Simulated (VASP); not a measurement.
OSZICAR of a VASP run on Zn$_{33}$S$_{32}$:

### OSZICAR
```
...
RMM:   5    -0.222558262485E+03    0.40912E-03   -0.33141E-03   702   0.111E-01    0.103E-01
RMM:   6    -0.222558332446E+03   -0.69962E-04   -0.13593E-03   731   0.583E-02    0.750E-02
RMM:   7    -0.222558301844E+03    0.30602E-04   -0.28668E-04   699   0.351E-02    0.353E-02
RMM:   8    -0.222558316212E+03   -0.14368E-04   -0.18732E-04   675   0.226E-02    0.197E-02
RMM:   9    -0.222558312508E+03    0.37037E-05   -0.40808E-05   521   0.139E-02
   3 F= -.22255831E+03 E0= -.22255831E+03  d E =-.987694E+00
       N       E                     dE             d eps       ncg     rms          rms(c)
DAV:   1    -0.222651443314E+03   -0.93127E-01   -0.23817E+01   724   0.762E+00    0.241E+00
RMM:   2    -0.222719726085E+03   -0.68283E-01   -0.78349E-01   702   0.155E+00    0.649E-01
RMM:   3    -0.222730727326E+03   -0.11001E-01   -0.14106E-01   708   0.653E-01    0.621E-01
RMM:   4    -0.222731952505E+03   -0.12252E-02   -0.27201E-02   732   0.330E-01    0.550E-01
RMM:   5    -0.222730996877E+03    0.95563E-03   -0.84382E-03   702   0.191E-01    0.124E-01
RMM:   6    -0.222731333902E+03   -0.33702E-03   -0.25894E-03   710   0.868E-02    0.129E-01
RMM:   7    -0.222731360508E+03   -0.26605E-04   -0.49196E-04   759   0.423E-02    0.117E-01
RMM:   8    -0.222731328567E+03    0.31941E-04   -0.11893E-04   600   0.197E-02    0.103E-01
RMM:   9    -0.222731301430E+03    0.27137E-04   -0.43681E-05   504   0.137E-02    0.121E-01
RMM:  10    -0.222731631549E+03   -0.33012E-03   -0.12133E-03   921   0.851E-02    0.469E-01
RMM:  11    -0.222732533198E+03   -0.90165E-03   -0.12672E-03  1000   0.807E-02    0.833E-01
RMM:  12    -0.222731424390E+03    0.11088E-02   -0.19987E-03  1000   0.990E-02    0.394E-01
RMM:  13    -0.222731163139E+03    0.26125E-03   -0.18738E-03  1063   0.964E-02    0.318E-02
RMM:  14    -0.222731186457E+03   -0.23318E-04   -0.23381E-04   721   0.345E-02    0.118E-01
RMM:  15    -0.222731173276E+03    0.13181E-04   -0.14992E-05   424   0.113E-02    0.784E-02
RMM:  16    -0.222731161411E+03    0.11865E-04   -0.52670E-05   515   0.163E-02    0.328E-03
RMM:  17    -0.222731162122E+03   -0.71090E-06   -0.98428E-06   406   0.441E-03
   4 F= -.22273116E+03 E0= -.22273116E+03  d E =-.172850E+00
       N       E                     dE             d eps       ncg     rms          rms(c)
DAV:   1    -0.222698121536E+03    0.33040E-01   -0.32995E+01   724   0.899E+00    0.287E+00
RMM:   2    -0.222790834786E+03   -0.92713E-01   -0.10649E+00   702   0.181E+00    0.711E-01
RMM:   3    -0.222805839684E+03   -0.15005E-01   -0.18969E-01   707   0.762E-01    0.733E-01
RMM:   4    -0.222807583124E+03   -0.17434E-02   -0.37133E-02   729   0.386E-01    0.646E-01
RMM:   5    -0.222806302113E+03    0.12810E-02   -0.11394E-02   702   0.221E-01    0.135E-01
RMM:   6    -0.222806738598E+03   -0.43649E-03   -0.33817E-03   710   0.100E-01    0.141E-01
RMM:   7    -0.222806747413E+03   -0.88151E-05   -0.63153E-04   774   0.490E-02    0.122E-01
RMM:   8    -0.222806766788E+03   -0.19375E-04   -0.17545E-04   631   0.220E-02    0.122E-01
RMM:   9    -0.222806609585E+03    0.15720E-03   -0.39558E-04   730   0.392E-02    0.146E-01
RMM:  10    -0.222806577745E+03    0.31840E-04   -0.39668E-04   748   0.239E-02    0.188E-01
RMM:  11    -0.222806562414E+03    0.15331E-04   -0.74529E-05   594   0.174E-02    0.146E-01
RMM:  12    -0.222806546588E+03    0.15826E-04   -0.36109E-05   501   0.125E-02    0.876E-02
RMM:  13    -0.222806527983E+03    0.18605E-04   -0.43136E-05   504   0.153E-02    0.240E-02
RMM:  14    -0.222806526530E+03    0.14531E-05   -0.16582E-05   432   0.784E-03
   5 F= -.22280653E+03 E0= -.22280653E+03  d E =-.248214E+00
       N       E                     dE             d eps       ncg     rms          rms(c)
DAV:   1    -0.222837904752E+03   -0.31377E-01   -0.23383E+01   740   0.780E+00    0.111E+00
RMM:   2    -0.222854741957E+03   -0.16837E-01   -0.18494E-01   702   0.857E-01    0.411E-01
RMM:   3    -0.222857917304E+03   -0.31753E-02   -0.33286E-02   710   0.338E-01    0.279E-01
RMM:   4    -0.222858158437E+03   -0.24113E-03   -0.59510E-03   725   0.178E-01    0.247E-01
RMM:   5    -0.222858032091E+03    0.12635E-03   -0.18969E-03   702   0.909E-02    0.624E-02
RMM:   6    -0.222858070377E+03   -0.38286E-04   -0.38981E-04   708   0.404E-02    0.502E-02
RMM:   7    -0.222858045300E+03    0.25078E-04   -0.10236E-04   645   0.219E-02    0.281E-02
RMM:   8    -0.222858045000E+03    0.29971E-06   -0.17853E-04   652   0.180E-02    0.118E-02
RMM:   9    -0.222858041521E+03    0.34791E-05   -0.40110E-05   503   0.120E-02
   6 F= -.22285804E+03 E0= -.22285804E+03  d E =-.515150E-01
       N       E                     dE             d eps       ncg     rms          rms(c)
DAV:   1    -0.222852317046E+03    0.57280E-02   -0.26238E+01   724   0.827E+00    0.118E+00
RMM:   2    -0.222871178710E+03   -0.18862E-01   -0.20730E-01   702   0.910E-01    0.429E-01
RMM:   3    -0.222874741772E+03   -0.35631E-02   -0.37225E-02   709   0.357E-01    0.296E-01
RMM:   4    -0.222875009273E+03   -0.26750E-03   -0.65591E-03   726   0.188E-01    0.259E-01
RMM:   5    -0.222874870791E+03    0.13848E-03   -0.20703E-03   702   0.959E-02    0.654E-02
RMM:   6    -0.222874913972E+03   -0.43181E-04   -0.42253E-04   706   0.426E-02    0.529E-02
RMM:   7    -0.222874886150E+03    0.27822E-04   -0.11294E-04   668   0.231E-02    0.292E-02
RMM:   8    -0.222874887331E+03   -0.11810E-05   -0.20472E-04   670   0.190E-02    0.136E-02
RMM:   9    -0.222874882512E+03    0.48197E-05   -0.49031E-05   517   0.125E-02
   7 F= -.22287488E+03 E0= -.22287488E+03  d E =-.683560E-01
       N       E                     dE             d eps       ncg     rms          rms(c)
DAV:   1    -0.222872444451E+03    0.24429E-02   -0.10314E+01   724   0.568E+00    0.890E-01
RMM:   2    -0.222884621713E+03   -0.12177E-01   -0.14013E-01   702   0.708E-01    0.302E-01
RMM:   3    -0.222886759450E+03   -0.21377E-02   -0.25451E-02   707   0.290E-01    0.238E-01
RMM:   4    -0.222886934241E+03   -0.17479E-03   -0.47698E-03   730   0.143E-01    0.205E-01
RMM:   5    -0.222886796455E+03    0.13779E-03   -0.16008E-03   702   0.812E-02    0.633E-02
RMM:   6    -0.222886837148E+03   -0.40693E-04   -0.37114E-04   710   0.372E-02    0.622E-02
RMM:   7    -0.222886859923E+03   -0.22775E-04   -0.10771E-04   615   0.183E-02    0.713E-02
RMM:   8    -0.222886808709E+03    0.51214E-04   -0.10608E-04   612   0.164E-02    0.443E-02
RMM:   9    -0.222886805916E+03    0.27934E-05   -0.38308E-05   513   0.862E-03
   8 F= -.22288681E+03 E0= -.22288681E+03  d E =-.119234E-01
       N       E                     dE             d eps       ncg     rms          rms(c)
DAV:   1    -0.222886795985E+03    0.12724E-04   -0.81865E-03   756   0.161E-01    0.431E-02
RMM:   2    -0.222886800875E+03   -0.48908E-05   -0.10162E-04   615   0.200E-02    0.195E-02
RMM:   3    -0.222886800694E+03    0.18139E-06   -0.16358E-05   429   0.786E-03    0.894E-03
RMM:   4    -0.222886800905E+03   -0.21055E-06   -0.38255E-06   399   0.498E-03
   9 F= -.22288680E+03 E0= -.22288680E+03  d E =-.119184E-01
       N       E                     dE             d eps       ncg     rms          rms(c)
DAV:   1    -0.222887794361E+03   -0.99367E-03   -0.68756E-01   716   0.144E+00    0.336E-01
RMM:   2    -0.222889286346E+03   -0.14920E-02   -0.16884E-02   702   0.246E-01    0.880E-02
RMM:   3    -0.222889536962E+03   -0.25062E-03   -0.29313E-03   705   0.105E-01    0.827E-02
RMM:   4    -0.222889558686E+03   -0.21724E-04   -0.56651E-04   719   0.542E-02    0.687E-02
RMM:   5    -0.222889543602E+03    0.15085E-04   -0.17577E-04   699   0.305E-02    0.166E-02
RMM:   6    -0.222889549513E+03   -0.59112E-05   -0.48992E-05   538   0.137E-02
  10 F= -.22288955E+03 E0= -.22288955E+03  d E =-.274861E-02
       N       E                     dE             d eps       ncg     rms          rms(c)
DAV:   1    -0.222887152440E+03    0.23912E-02   -0.10923E+00   716   0.181E+00    0.427E-01
RMM:   2    -0.222889560345E+03   -0.24079E-02   -0.27288E-02   702   0.313E-01    0.114E-01
RMM:   3    -0.222889971410E+03   -0.41106E-03   -0.47543E-03   705   0.134E-01    0.107E-01
RMM:   4    -0.222890007093E+03   -0.35683E-04   -0.91825E-04   719   0.693E-02    0.881E-02
RMM:   5    -0.222889984407E+03    0.22685E-04   -0.28666E-04   702   0.390E-02    0.215E-02
RMM:   6    -0.222889994175E+03   -0.97671E-05   -0.79804E-05   622   0.174E-02
  11 F= -.22288999E+03 E0= -.22288999E+03  d E =-.319327E-02
       N       E                     dE             d eps       ncg     rms          rms(c)
DAV:   1    -0.222889886949E+03    0.97459E-04   -0.14840E-01   732   0.667E-01    0.155E-01
RMM:   2    -0.222890186394E+03   -0.29945E-03   -0.34134E-03   702   0.109E-01    0.391E-02
RMM:   3    -0.222890237074E+03   -0.50680E-04   -0.59565E-04   706   0.470E-02    0.346E-02
RMM:   4    -0.222890241421E+03   -0.43475E-05   -0.11128E-04   646   0.234E-02    0.289E-02
RMM:   5    -0.222890238899E+03    0.25220E-05   -0.34871E-05   510   0.140E-02
  12 F= -.22289024E+03 E0= -.22289024E+03  d E =-.343799E-02
       N       E                     dE             d eps       ncg     rms          rms(c)
DAV:   1    -0.222890732875E+03   -0.49145E-03   -0.81831E-01   716   0.158E+00    0.169E-01
RMM:   2    -0.222891161003E+03   -0.42813E-03   -0.50129E-03   702   0.145E-01    0.581E-02
RMM:   3    -0.222891244668E+03   -0.83665E-04   -0.96064E-04   719   0.577E-02    0.454E-02
RMM:   4    -0.222891240785E+03    0.38833E-05   -0.13046E-04   701   0.271E-02    0.331E-02
RMM:   5    -0.222891236642E+03    0.41426E-05   -0.63284E-05   565   0.156E-02
  13 F= -.22289124E+03 E0= -.22289124E+03  d E =-.997743E-03
```

Which electronic solver shows in the log?

Both blocked Davidson (DAV) and RMM-DIIS (RMM) show: each new ionic step opens with one Davidson step, and RMM-DIIS then takes over. The INCAR had ALGO = Fast, which mixes the two in this way.

Can the final energy be trusted as converged?

The calculation finished and met its thresholds. It stopped with EDIFF = 1E-5, NELM = 100, NSW = 60 and EDIFFG = -0.03 after 13 ionic steps (PBE GGA, plane waves, VASP's PBE PAW potentials (set 64)). The cell is charged, with a uniform compensating background. The supercell is sampled at Γ alone, which is coarse: total energies, pressure and levels can be off, energies of defects by several tenths of an eV.

The cell is a supercell with a defect, built from ZnS (zinc blende): Zn_i, charge +2. The run is not spin-polarised, so no state with unpaired spins was tried.
